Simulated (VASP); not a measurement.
An input for the unnamed code (written as the equivalent of a VASP run, and not itself run):

Unnamed-code input:
```yaml
crystal:
  lattice:
    - [2.8672582, 0.0000000, 0.0000000]
    - [0.0000000, 2.8672582, 0.0000000]
    - [0.0000000, 0.0000000, 2.8672582]
  atoms:
    - { symbol: Al, position: [0.5000000, 0.5000000, 0.4825617] }
    - { symbol: Fe, position: [0.0000000, 0.0000000, 0.0000000] }
kpoints:
  mp_grid: { grid: [12, 12, 12] }
hamiltonian:
  xc: pbe
  pseudopotentials: { kind: paw }
scf:
  occupations: { method: methfessel_paxton, width: 0.1 }
  max_iter: 100
output: { forces: true, stress: true, eigenvalues: true }
```

Translate this input to VASP (INCAR, KPOINTS, POSCAR, choice of POTCAR).

This is not unique; one that fits is 
**KPOINTS**
```
Automatic mesh
0
Gamma
12 12 12
0 0 0
```

### INCAR
```
SYSTEM = FeAl
PREC = Accurate
ENCUT = 480
EDIFF = 1E-7
NELM = 100
ALGO = Normal
LREAL = .FALSE.
LASPH = .TRUE.
ISMEAR = 1
SIGMA = 0.1
GGA = PE
LMAXMIX = 4
LWAVE = .FALSE.
LCHARG = .FALSE.
ISIF = 2
```

**POSCAR**
```
FeAl
1
    2.8672582374     0.0000000000     0.0000000000
    0.0000000000     2.8672582374     0.0000000000
    0.0000000000     0.0000000000     2.8672582374
Al Fe
1 1
Direct
  0.5000000000   0.5000000000   0.4825617381
  0.0000000000   0.0000000000   0.0000000000
```

POTCAR, in this order: Al Fe (PBE.64 set). Program: vasp_std.

What does not carry over: each code has its own PAW files, so the cut-off isn't converted (ENCUT is set for VASP's; basis.ecutwfc is left out, and the unnamed code then takes the one that its files recommend); the unnamed code stops its SCF on the density residual and VASP on the energy change (EDIFF).

The compound is FeAl in the CsCl type structure. This cell was strained or had an atom moved on purpose.
